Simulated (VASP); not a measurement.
These are PBE GGA, VASP's PBE PAW potentials (set 64) (plane waves; VASP) values and carry that method's errors.

Input for VASP

INCAR:
```
SYSTEM = Cd(100) slab
PREC = Normal
ENCUT = 400
EDIFF = 1E-6
NELM = 100
ALGO = Normal
LREAL = .FALSE.
LASPH = .TRUE.
ISMEAR = 1
SIGMA = 0.1
GGA = PE
LMAXMIX = 4
LWAVE = .FALSE.
LCHARG = .FALSE.
NELMIN = 4
LDIPOL = .TRUE.
IDIPOL = 3
DIPOL = 0.5 0.5 0.5
LVHAR = .TRUE.
LORBIT = 11
```

File KPOINTS:
```
Automatic mesh
0
G
5 9 1
0 0 0
```

POSCAR:
```
Cd(100) slab
1.0
  5.9145480173   0.0000000000   0.0000000000
  0.0000000000   3.0048406271   0.0000000000
  0.0000000000   0.0000000000  25.5341101716
Cd
8
Cart
  1.4786370043   1.5024203136   8.7186542877
  4.4359110130   0.0000000000   8.7513288075
  1.4786370043   0.0000000000  11.4061388632
  4.4359110130   1.5024203136  11.4691081212
  1.4786370043   1.5024203136  14.0650020504
  4.4359110130   0.0000000000  14.1279713084
  1.4786370043   0.0000000000  16.7827813641
  4.4359110130   1.5024203136  16.8154558839
```

POTCAR, in this order: Cd (PBE.64 set). Program: vasp_std. Read from the step before: WAVECAR.

The run wrote:

File OSZICAR:
```
       N       E                     dE             d eps       ncg     rms          rms(c)
DAV:   1    -0.515938461799E+01   -0.51594E+01   -0.33489E-05  1840   0.486E-02    0.934E-03
DAV:   2    -0.515938123537E+01    0.33826E-05   -0.11277E-05  1597   0.489E-02    0.350E-03
DAV:   3    -0.515938103531E+01    0.20006E-06   -0.12910E-06  1093   0.100E-02    0.181E-03
DAV:   4    -0.515938101218E+01    0.23121E-07   -0.66718E-07  1052   0.374E-03
   1 F= -.51593810E+01 E0= -.51593350E+01  d E =-.138072E-03
```

**OUTCAR**
```
------------------------ aborting loop because EDIFF is reached ----------------------------------------
  FORCE on cell =-STRESS in cart. coord.  units (eV):
  Direction    XX          YY          ZZ          XY          YZ          ZX
  --------------------------------------------------------------------------------------
  Total       -3.6132517     -4.7309270     -1.0603101      0.0000000      0.0000000      0.0000000
  in kB      -12.7568974    -16.7029466     -3.7435164      0.0000000      0.0000000      0.0000000
  external PRESSURE =     -11.0677868 kB  Pullay stress =       0.0000000 kB
  volume of cell :      453.80
      direct lattice vectors                 reciprocal lattice vectors
     5.914548017  0.000000000  0.000000000     0.169074627  0.000000000  0.000000000
     0.000000000  3.004840627  0.000000000     0.000000000  0.332796352  0.000000000
     0.000000000  0.000000000 25.534110172     0.000000000  0.000000000  0.039163299
 POSITION                                       TOTAL-FORCE (eV/Angst)
 -----------------------------------------------------------------------------------
      1.47864      1.50242      8.71865         0.000000     -0.000000     -0.001819
      4.43591      0.00000      8.75133         0.000000      0.000000      0.011733
      1.47864      0.00000     11.40614         0.000000      0.000000      0.019309
      4.43591      1.50242     11.46911         0.000000      0.000000     -0.028735
      1.47864      1.50242     14.06500         0.000000      0.000000      0.028735
      4.43591      0.00000     14.12797         0.000000      0.000000     -0.019309
      1.47864      0.00000     16.78278         0.000000      0.000000     -0.011733
      4.43591      1.50242     16.81546         0.000000      0.000000      0.001819
 -----------------------------------------------------------------------------------
    total drift:                                0.000000      0.000000      0.000000
  FREE ENERGIE OF THE ION-ELECTRON SYSTEM (eV)
  ---------------------------------------------------
  free  energy   TOTEN  =        -5.1593810122 eV

  energy  without entropy=       -5.1592429401  energy(sigma->0) =       -5.15933499

 total charge

# of ion       s       p       d       tot
------------------------------------------
    1        0.553   0.219   9.490  10.262
    2        0.554   0.217   9.490  10.261
    3        0.544   0.260   9.484  10.288
    4        0.544   0.258   9.484  10.286
    5        0.544   0.258   9.484  10.286
    6        0.544   0.260   9.484  10.288
    7        0.554   0.217   9.490  10.261
    8        0.553   0.219   9.490  10.262
--------------------------------------------------
tot          4.390   1.907  75.896  82.193
```
(Selected blocks of OUTCAR.)

File OUTCAR:
```
 val. band max:       -1.4277242717   @ k =   0.0000   0.0000   0.0000

 cond. band min:      -1.4021321866   @ k =   0.0000   0.2222   0.0000


 Fermi energy:        -1.4112303194

 k-point     1 :       0.0000    0.0000    0.0000
  band No.  band energies     occupation
      1     -10.9496      2.00000
      2     -10.8133      2.00000
      3     -10.7970      2.00000
      4     -10.6575      2.00000
      5     -10.6446      2.00000
      6     -10.6177      2.00000
      7     -10.6115      2.00000
      8     -10.5951      2.00000
      9     -10.4265      2.00000
     10     -10.3853      2.00000
     11     -10.3717      2.00000
     12     -10.3609      2.00000
     13     -10.2863      2.00000
     14     -10.2122      2.00000
     15     -10.1783      2.00000
     16     -10.1738      2.00000
     17     -10.1088      2.00000
     18     -10.0743      2.00000
     19     -10.0668      2.00000
     20     -10.0442      2.00000
     21     -10.0253      2.00000
     22      -9.9922      2.00000
     23      -9.8925      2.00000
     24      -9.8861      2.00000
     25      -9.8840      2.00000
     26      -9.8444      2.00000
     27      -9.8414      2.00000
     28      -9.8281      2.00000
     29      -9.7321      2.00000
     30      -9.6999      2.00000
     31      -9.6903      2.00000
     32      -9.6555      2.00000
     33      -9.6284      2.00000
     34      -9.6090      2.00000
     35      -9.5821      2.00000
     36      -9.5285      2.00000
     37      -9.4880      2.00000
     38      -9.4546      2.00000
     39      -9.4540      2.00000
     40      -9.4534      2.00000
     41      -9.1906      2.00000
     42      -8.2335      2.00000
     43      -6.7838      2.00000
     44      -4.7081      2.00000
     45      -4.3952      2.00000
     46      -3.6787      2.00000
     47      -3.6091      2.00000
     48      -2.6446      2.00000
     49      -2.5688      2.00000
     50      -2.5009      2.00000
     51      -1.4277      1.27500
...
```

The cell is a thin slab with vacuum, built from Cd (hcp): (100) face.
